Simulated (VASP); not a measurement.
These are PBE GGA, VASP's PBE PAW potentials (set 64) (plane waves; VASP) values and carry that method's errors.

VASP input:

**INCAR**
```
# general
SYSTEM  = Mg27Se26
PREC    = Normal
ENCUT   = 400
LREAL   = Auto
LASPH   = .TRUE.
ISYM    = 0

# electronic loop
EDIFF   = 1E-5
NELM    = 100
NELMIN  = 4
ALGO    = Fast
LMAXMIX = 4

# smearing
ISMEAR  = 0
SIGMA   = 0.05

# functional
GGA     = PE

# ions
IBRION  = 2
NSW     = 60
ISIF    = 2
EDIFFG  = -0.03

# output
LWAVE   = .FALSE.
LCHARG  = .FALSE.
```

KPOINTS:
```
Automatic mesh
0
Gamma
1 1 1
0 0 0
```

File POSCAR:
```
Mg27Se26
1
    0.0000000000     8.2561680444     8.2561680444
    8.2561680444     0.0000000000     8.2561680444
    8.2561680444     8.2561680444     0.0000000000
Mg Se
27 26
Direct
  0.0000000000   0.0000000000   0.0000000000
  0.0000000000   0.0000000000   0.3333330000
  0.0000000000   0.0000000000   0.6666670000
  0.0000000000   0.3333330000   0.0000000000
  0.0000000000   0.3333330000   0.3333330000
  1.0000000000   0.3333330000   0.6666670000
  0.0000000000   0.6666670000   0.0000000000
  0.0000000000   0.6666670000   0.3333330000
  1.0000000000   0.6666670000   0.6666670000
  0.3333330000   0.0000000000   0.0000000000
  0.3333330000   0.0000000000   0.3333330000
  0.3333330000   1.0000000000   0.6666670000
  0.3333330000   0.3333330000   0.0000000000
  0.3333330000   0.3333330000   0.3333330000
  0.3315150000   0.3376060000   0.6649660000
  0.3333330000   0.6666670000   0.0000000000
  0.3344170000   0.6653430000   0.3367400000
  0.3336960000   0.6674440000   0.6634640000
  0.6666670000   0.0000000000   0.0000000000
  0.6666670000   0.0000000000   0.3333330000
  0.6666670000   1.0000000000   0.6666670000
  0.6666670000   0.3333330000   0.0000000000
  0.6677690000   0.3333550000   0.3315720000
  0.6679570000   0.3341980000   0.6668150000
  0.6666670000   0.6666670000   0.0000000000
  0.6708920000   0.6635500000   0.3343660000
  0.6666670000   0.6666670000   0.6666670000
  0.1666670000   0.1666670000   0.1666670000
  0.1666670000   0.1666670000   0.5000000000
  0.1666670000   0.1666670000   0.8333330000
  0.1666670000   0.5000000000   0.1666670000
  0.1666670000   0.5000000000   0.5000000000
  0.1666670000   0.5000000000   0.8333330000
  0.1666670000   0.8333330000   0.1666670000
  0.1666670000   0.8333330000   0.5000000000
  0.1666670000   0.8333330000   0.8333330000
  0.5000000000   0.1666670000   0.1666670000
  0.5000000000   0.1666670000   0.5000000000
  0.5000000000   0.1666670000   0.8333330000
  0.5000000000   0.5000000000   0.1666670000
  0.5000000000   0.5000000000   0.8333330000
  0.5000000000   0.8333330000   0.1666670000
  0.5000000000   0.8333330000   0.5000000000
  0.5000000000   0.8333330000   0.8333330000
  0.8333330000   0.1666670000   0.1666670000
  0.8333330000   0.1666670000   0.5000000000
  0.8333330000   0.1666670000   0.8333330000
  0.8333330000   0.5000000000   0.1666670000
  0.8333330000   0.5000000000   0.5000000000
  0.8333330000   0.5000000000   0.8333330000
  0.8333330000   0.8333330000   0.1666670000
  0.8333330000   0.8333330000   0.5000000000
  0.8333330000   0.8333330000   0.8333330000
```

POTCAR, in this order: Mg Se (PBE.64 set). Program: vasp_gam.

What VASP printed:

File OSZICAR:
```
       N       E                     dE             d eps       ncg     rms          rms(c)
DAV:   1     0.139413617421E+04    0.13941E+04   -0.76463E+04   264   0.112E+03
DAV:   2     0.283374222115E+02   -0.13658E+04   -0.12898E+04   408   0.207E+02
DAV:   3    -0.190364285798E+03   -0.21870E+03   -0.21644E+03   304   0.859E+01
DAV:   4    -0.198493545697E+03   -0.81293E+01   -0.81034E+01   304   0.170E+01
DAV:   5    -0.198606854760E+03   -0.11331E+00   -0.11306E+00   304   0.239E+00    0.159E+01
RMM:   6    -0.189916113039E+03    0.86907E+01   -0.14425E+01   264   0.583E+00    0.953E+00
RMM:   7    -0.188708620357E+03    0.12075E+01   -0.15709E+01   264   0.604E+00    0.465E+00
RMM:   8    -0.188904458960E+03   -0.19584E+00   -0.35382E+00   264   0.316E+00    0.284E+00
RMM:   9    -0.188611302779E+03    0.29316E+00   -0.72521E-01   264   0.148E+00    0.418E-01
RMM:  10    -0.188634509504E+03   -0.23207E-01   -0.28352E-01   265   0.831E-01    0.696E-01
RMM:  11    -0.188622977782E+03    0.11532E-01   -0.25746E-02   264   0.331E-01    0.373E-01
RMM:  12    -0.188620905737E+03    0.20720E-02   -0.76268E-03   267   0.146E-01    0.164E-01
RMM:  13    -0.188620470456E+03    0.43528E-03   -0.49152E-03   264   0.111E-01    0.208E-02
RMM:  14    -0.188620494244E+03   -0.23788E-04   -0.32891E-04   270   0.408E-02    0.217E-02
RMM:  15    -0.188620496289E+03   -0.20454E-05   -0.53499E-05   230   0.138E-02
   1 F= -.18862050E+03 E0= -.18862050E+03  d E =-.188620E+03
       N       E                     dE             d eps       ncg     rms          rms(c)
DAV:   1    -0.188635427444E+03   -0.14933E-01   -0.26637E-01   308   0.104E+00    0.239E-01
RMM:   2    -0.188636437063E+03   -0.10096E-02   -0.15211E-02   264   0.255E-01    0.468E-02
RMM:   3    -0.188636430937E+03    0.61264E-05   -0.17625E-03   264   0.935E-02    0.554E-02
RMM:   4    -0.188636401283E+03    0.29654E-04   -0.60302E-04   266   0.424E-02    0.217E-02
RMM:   5    -0.188636407637E+03   -0.63536E-05   -0.10410E-04   233   0.190E-02    0.122E-02
RMM:   6    -0.188636408020E+03   -0.38298E-06   -0.18827E-05   170   0.830E-03
   2 F= -.18863641E+03 E0= -.18863641E+03  d E =-.159117E-01
       N       E                     dE             d eps       ncg     rms          rms(c)
DAV:   1    -0.188647884266E+03   -0.11477E-01   -0.23468E+00   288   0.308E+00    0.717E-01
RMM:   2    -0.188656869717E+03   -0.89855E-02   -0.13478E-01   264   0.757E-01    0.139E-01
RMM:   3    -0.188656823066E+03    0.46651E-04   -0.15568E-02   264   0.277E-01    0.166E-01
RMM:   4    -0.188656569247E+03    0.25382E-03   -0.52926E-03   266   0.126E-01    0.646E-02
RMM:   5    -0.188656627442E+03   -0.58195E-04   -0.90258E-04   276   0.563E-02    0.362E-02
RMM:   6    -0.188656633611E+03   -0.61688E-05   -0.18187E-04   268   0.259E-02    0.947E-03
RMM:   7    -0.188656637076E+03   -0.34656E-05   -0.50702E-05   197   0.123E-02
   3 F= -.18865664E+03 E0= -.18865664E+03  d E =-.361408E-01
       N       E                     dE             d eps       ncg     rms          rms(c)
DAV:   1    -0.188665119410E+03   -0.84858E-02   -0.22935E-01   288   0.998E-01    0.234E-01
RMM:   2    -0.188665790957E+03   -0.67155E-03   -0.12995E-02   264   0.243E-01    0.503E-02
RMM:   3    -0.188665725755E+03    0.65202E-04   -0.17104E-03   266   0.908E-02    0.581E-02
RMM:   4    -0.188665674336E+03    0.51418E-04   -0.68693E-04   264   0.430E-02    0.203E-02
RMM:   5    -0.188665681374E+03   -0.70381E-05   -0.14574E-04   242   0.204E-02    0.101E-02
RMM:   6    -0.188665681631E+03   -0.25653E-06   -0.24764E-05   177   0.892E-03
   4 F= -.18866568E+03 E0= -.18866568E+03  d E =-.904455E-02
       N       E                     dE             d eps       ncg     rms          rms(c)
DAV:   1    -0.188668464455E+03   -0.27831E-02   -0.29876E-01   288   0.114E+00    0.267E-01
RMM:   2    -0.188669347518E+03   -0.88306E-03   -0.16843E-02   264   0.276E-01    0.572E-02
RMM:   3    -0.188669269518E+03    0.78001E-04   -0.22242E-03   266   0.103E-01    0.661E-02
RMM:   4    -0.188669205791E+03    0.63727E-04   -0.87729E-04   264   0.487E-02    0.232E-02
RMM:   5    -0.188669215122E+03   -0.93314E-05   -0.18906E-04   262   0.232E-02    0.111E-02
RMM:   6    -0.188669215608E+03   -0.48557E-06   -0.32808E-05   183   0.103E-02
   5 F= -.18866922E+03 E0= -.18866922E+03  d E =-.125785E-01
       N       E                     dE             d eps       ncg     rms          rms(c)
DAV:   1    -0.188670930398E+03   -0.17153E-02   -0.73478E-02   304   0.574E-01    0.120E-01
RMM:   2    -0.188671205720E+03   -0.27532E-03   -0.38486E-03   265   0.133E-01    0.302E-02
RMM:   3    -0.188671222480E+03   -0.16760E-04   -0.43421E-04   268   0.489E-02    0.387E-02
RMM:   4    -0.188671216429E+03    0.60512E-05   -0.13926E-04   255   0.209E-02    0.921E-03
RMM:   5    -0.188671218125E+03   -0.16961E-05   -0.23140E-05   179   0.908E-03
   6 F= -.18867122E+03 E0= -.18867122E+03  d E =-.200252E-02
```

OUTCAR:
```
------------------------ aborting loop because EDIFF is reached ----------------------------------------
  FORCE on cell =-STRESS in cart. coord.  units (eV):
  Direction    XX          YY          ZZ          XY          YZ          ZX
  --------------------------------------------------------------------------------------
  Total        6.8585975      6.8244223      6.8492015      0.0177988      0.0083716     -0.0128965
  in kB        9.7629335      9.7142865      9.7495587      0.0253358      0.0119166     -0.0183576
  external PRESSURE =       9.7422596 kB  Pullay stress =       0.0000000 kB
  volume of cell :     1125.55
      direct lattice vectors                 reciprocal lattice vectors
     0.000000000  8.256168044  8.256168044    -0.060560783  0.060560783  0.060560783
     8.256168044  0.000000000  8.256168044     0.060560783 -0.060560783  0.060560783
     8.256168044  8.256168044  0.000000000     0.060560783  0.060560783 -0.060560783
 POSITION                                       TOTAL-FORCE (eV/Angst)
 -----------------------------------------------------------------------------------
     16.50817      8.26173      8.25881         0.003447     -0.002199      0.003169
     11.00078     11.00100     16.51161        -0.010713     -0.008179      0.006406
      5.51182     13.76696      8.25649         0.007142      0.012259     -0.001743
     10.99969      8.25577      2.74754        -0.012345      0.006422     -0.013186
      5.49737      2.75926      2.75799         0.002722     -0.003952     -0.002280
      8.25601      5.51517      2.74627        -0.000903      0.010392     -0.011802
     13.76704      8.25673      5.51322         0.008092     -0.003548      0.008724
      8.25611      2.74529      5.51578         0.001154     -0.008326      0.006895
     11.01506     13.75294     13.75263        -0.002649      0.006178      0.010307
      8.25658      2.74847     11.00188        -0.004649     -0.009714     -0.003964
      2.75702      5.49928      2.75834        -0.004260      0.002227     -0.003103
      5.51000      8.25538      2.74620         0.008965      0.010453     -0.005895
      2.75809      2.75629      5.49973        -0.007413      0.000924      0.000553
      5.49947      5.49768      5.49837        -0.000991      0.007389      0.006276
      8.25828      8.25349      5.57888         0.001402     -0.000796      0.006160
      5.51234      2.74478      8.25439         0.006790     -0.005623      0.012734
      8.25696      5.58828      8.25715         0.006100      0.003306     -0.002998
     10.93357      8.25492      8.25770        -0.008444     -0.006877     -0.001523
     16.51177     13.76555     13.76542         0.005043      0.009174      0.012188
      2.74672      8.25691      5.51034        -0.009343     -0.007321      0.012847
     13.75553     11.01265     13.75716         0.007412     -0.003432     -0.006402
     11.00303     13.76455      8.25739        -0.010465      0.014367     -0.008088
      5.55921      8.25661      8.25675         0.017143     -0.005225      0.003950
      8.25655     10.95289      8.25756         0.003461     -0.016194      0.004917
     13.75530     13.75602     11.01364         0.004270     -0.001456     -0.003399
      8.25403      8.26072     10.95103        -0.002684      0.005044     -0.017825
     11.01421     11.01462     11.01428        -0.000383     -0.005130     -0.004826
      2.74995      2.75385      2.75419         0.012188      0.001356     -0.001706
      5.50122      5.50608      2.75358         0.005858     -0.010565     -0.000499
      8.25515      8.25879      2.76097         0.005126     -0.015316      0.003630
      5.50164      2.75376      5.50449         0.006213     -0.001915     -0.007285
      8.25743      5.51210      5.51484         0.004242     -0.007875     -0.013090
     10.99909      8.25462      5.51650         0.011840     -0.009193     -0.010502
      8.25542      2.76167      8.26012         0.002944      0.006640     -0.018445
     11.00173      5.51012      8.25663         0.006194     -0.000719     -0.008598
     13.75214      8.25662      8.25900        -0.008773     -0.002231     -0.011202
      2.75183      5.50291      5.50431         0.004254      0.001999      0.000032
      5.52217      8.25405      5.52092        -0.010610     -0.004922     -0.001750
      8.25786     10.98899      5.52144         0.002870      0.013721      0.000016
      5.51861      5.51735      8.25667        -0.007700     -0.005195     -0.001636
     10.99567     10.99098      8.25691        -0.000792      0.010168      0.006602
      8.25657      5.52482     10.99496        -0.000080     -0.007430      0.005289
     10.99199      8.25625     10.99762         0.008070      0.005248      0.006518
     13.76164     11.00887     11.00998        -0.011322      0.003351      0.000274
      2.75516      8.25616      8.25591         0.010926      0.005320      0.002587
      5.52111     10.99136      8.25689        -0.003744      0.006195      0.007397
      8.25713     13.75752      8.25400        -0.005862     -0.016128      0.011219
      5.51325      8.25694     10.99713        -0.007071      0.008494      0.014124
      8.25618     11.00277     10.99942        -0.003934      0.001034      0.013467
     11.01105     13.75981     11.00683        -0.007258     -0.003936      0.006958
      8.25557      8.25677     13.75692        -0.006707      0.011579     -0.012688
     11.01198     11.00690     13.75931        -0.006931      0.004735     -0.001349
     13.76220     13.75732     13.75858        -0.007843      0.005421      0.002544
 -----------------------------------------------------------------------------------
    total drift:                                0.034826     -0.056830     -0.000924
  FREE ENERGIE OF THE ION-ELECTRON SYSTEM (eV)
  ---------------------------------------------------
  free  energy   TOTEN  =      -188.6712181249 eV

  energy  without entropy=     -188.6712181249  energy(sigma->0) =     -188.67121812

 reached required accuracy - stopping structural energy minimisation
```
(Selected blocks of OUTCAR.)

CONTCAR:
```
Mg27Se26
   1.00000000000000
     0.0000000000000000    8.2561680444000007    8.2561680444000007
     8.2561680444000007    0.0000000000000000    8.2561680444000007
     8.2561680444000007    8.2561680444000007    0.0000000000000000
  Mg              Se
    27    26
Direct
     0.0007492695945114    0.9995707601599031    0.9999245176186012
     0.9999690558700203    0.9999429265564009    0.3324892503705912
     0.9999572095036264    0.0000817220075012    0.6675186660586395
     0.0002197053316406    0.3325669994052791    0.9997321099402050
     0.0012038915000006    0.3328483078391384    0.3330021189957528
     0.0003286383637682    0.3323033855106817    0.6676775399295172
     0.0001765502014783    0.6675933959184556    0.9998917206764828
     0.0003002463120404    0.6677800482944062    0.3322131622222113
     0.9986781890870078    0.6670619808343459    0.6670992967574871
     0.3327068420838259    0.9998584704129772    0.0001916416122377
     0.3331210034855688    0.0009737296161076    0.3329606853351945
     0.3325741198758272    0.0000497321949634    0.6673303849456625
     0.3329587767051275    0.3331765553907494    0.0008870834862847
     0.3328774730637153    0.3330942628199507    0.3330104704834211
     0.3375711799888198    0.3381512376907682    0.6621044286269023
     0.3322866525633505    0.6674980322901231    0.0001653228798160
     0.3384419415287462    0.6616765316159525    0.3384193388003941
     0.3378713057169576    0.6623140320351002    0.6619772907610284
     0.6673310477544686    0.9999581755193468    0.9999735559793254
     0.6674116248917369    0.0000088736621351    0.3326782841649258
     0.6670333731843152    0.9992555157468848    0.6668360777240697
     0.6673133367661714    0.3328341000365823    0.9998701914220756
     0.6633916416650667    0.3366788761353606    0.3366616471989015
     0.6633767727971605    0.3367920331827515    0.6632546253527958
     0.6670382663109814    0.6669515049634844    0.9991122326466105
     0.6636079245848745    0.6627974828342527    0.3369439193777364
     0.6670579753510067    0.6670082885810612    0.6670496783526971
     0.1670320470313449    0.1665599354679215    0.1665187418232053
     0.1670537586046499    0.1664640609147754    0.4998517717236098
     0.1674270081668232    0.1669856730411717    0.8328911665318954
     0.1669424457121814    0.4997694748076091    0.1665973627465470
     0.1677239560980756    0.5002425626566585    0.4999103494381812
     0.1678759858911565    0.5002906524351288    0.8319369187714389
     0.1675337381909330    0.8329451223051816    0.1669638557772494
     0.1674517588739031    0.8326041901321292    0.4999420826468634
     0.1673591283391154    0.8329843581661561    0.8326960605114097
     0.4999529976545974    0.1667374236847917    0.1665680400652782
     0.4997961073029503    0.1689057791020629    0.4999474917622182
     0.4997819870906351    0.1689838510444225    0.8312216007897411
     0.4999539983570731    0.5001072983735929    0.1683159870142714
     0.4997603614259261    0.5003291708233415    0.8314837483100582
     0.5004261950466139    0.8313003679342459    0.1687482832454676
     0.5003458414944472    0.8317025414787276    0.4996644238053187
     0.5000632130748355    0.8334823436396973    0.8333484942405441
     0.8331290771672681    0.1668390939393485    0.1668696904375813
     0.8313267336012035    0.1687608446905705    0.4999641327503714
     0.8329767783770672    0.1667604386672334    0.8333559636142709
     0.8321550324893956    0.4998350203971232    0.1679385113983619
     0.8324698393018463    0.4997973987403848    0.5002034768943311
     0.8330495948632606    0.5001153931370520    0.8335601284855593
     0.8332031149807761    0.8330571500894162    0.1668703566005748
     0.8329664784816764    0.8335828853675923    0.5002059479991623
     0.8329348083004418    0.8335260077090036    0.8333731708969226
```

The supercell is sampled at Γ alone, which is coarse: total energies, pressure and levels can be off, energies of defects by several tenths of an eV.

The cell is a supercell with a defect, built from a database entry that may be metastable or hypothetical: vac_Se. The run is not spin-polarised, so no state with unpaired spins was tried.
